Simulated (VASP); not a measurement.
Consider the following.

```
As
1.0
    3.73005    -1.90983    -0.00269
    3.73005     1.90983    -0.00269
    2.75447     0.00000     3.15810
As
2
Direct
  0.22709   0.22709   0.22709
  0.78167   0.78167   0.74918
```

The numbers are results of PBE GGA, VASP's PBE PAW potentials (set 64) (plane waves; VASP), not measurements. Numerical set-up: 480 eV cut-off, 10×10×10 Γ-centred mesh, first-order Methfessel-Paxton smearing of 0.10 eV, potentials As.

Task: What does the run give for the energy per atom (σ→0), largest force, band gap (on the k-mesh) with the smallest direct gap where there is one?

Result: 
```json
{
 "band gap (on the k-mesh)": "none (metal, semimetal or under 0.01 eV)",
 "energy per atom (σ→0)": "-4.667 eV/atom",
 "largest_force": "0.340 eV/Å"
}
```

Total energies compare only between runs with the same potentials, cut-off and functional.

The compound is As in the a7 structure. This cell was strained or had an atom moved on purpose.
